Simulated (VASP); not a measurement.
Mg3Sb2 (a-la2o3) is relaxed at rising pressure, each step from the one before. Symmetry mostly holds the structure type, and other phases were not tried. The mesh follows the cell, and a change of mesh leaves a small step in the series.

Here is the system:

Space group P-3m1 (No. 164); a = b = 4.5968 Å, c = 7.2717 Å, α = β = 90.00°, γ = 120.00°

```csv
atom,site,symmetry,x,y,z
Mg,1a,-3m.,0.0000,0.0000,0.0000
Mg,2d,3m.,0.6667,0.3333,0.3675
Sb,2d,3m.,0.3333,0.6667,0.2254
```

Calculation: PBE GGA, VASP's PBE PAW potentials (set 64) (plane waves; VASP). Settings: 500 eV cut-off, 6×6×3 Γ-centred mesh, Gaussian smearing of 0.050 eV at 0 and 5 GPa and first-order Methfessel-Paxton smearing of 0.1 eV from 10 GPa up (the mesh at each pressure is in the table), potentials Mg Sb.

Unless said otherwise, spin-orbit coupling is left out, though it shifts the bands of the heavy elements here.

```json
[
 {"P (GPa)": "0", "V (Å³/atom)": "26.61", "H − H(0) (eV/atom)": "0.000", "space group": "P-3m1", "k-mesh": "6×6×3"},
 {"P (GPa)": "5", "V (Å³/atom)": "24.14", "H − H(0) (eV/atom)": "0.790", "space group": "P-3m1", "k-mesh": "6×6×3"},
 {"P (GPa)": "10", "V (Å³/atom)": "22.55", "H − H(0) (eV/atom)": "1.511", "space group": "P-3m1", "k-mesh": "8×8×5"},
 {"P (GPa)": "20", "V (Å³/atom)": "20.35", "H − H(0) (eV/atom)": "2.844", "space group": "P-3m1", "k-mesh": "8×8×5"},
 {"P (GPa)": "30", "V (Å³/atom)": "[?]", "H − H(0) (eV/atom)": "[?]", "space group": "P-3m1", "k-mesh": "9×9×5"},
 {"P (GPa)": "45", "V (Å³/atom)": "[?]", "H − H(0) (eV/atom)": "[?]", "space group": "P-3m1", "k-mesh": "9×9×5"}
]
```

Question: What belongs in the gaps?

Answer: 
- 45, V (Å³/atom): 17.28
- 45, H − H(0) (eV/atom): 5.752
- 30, V (Å³/atom): 18.87
- 30, H − H(0) (eV/atom): 4.065

Pressures at which the relaxation failed are left out.

The compound is Mg3Sb2 in the a-la2o3 structure.
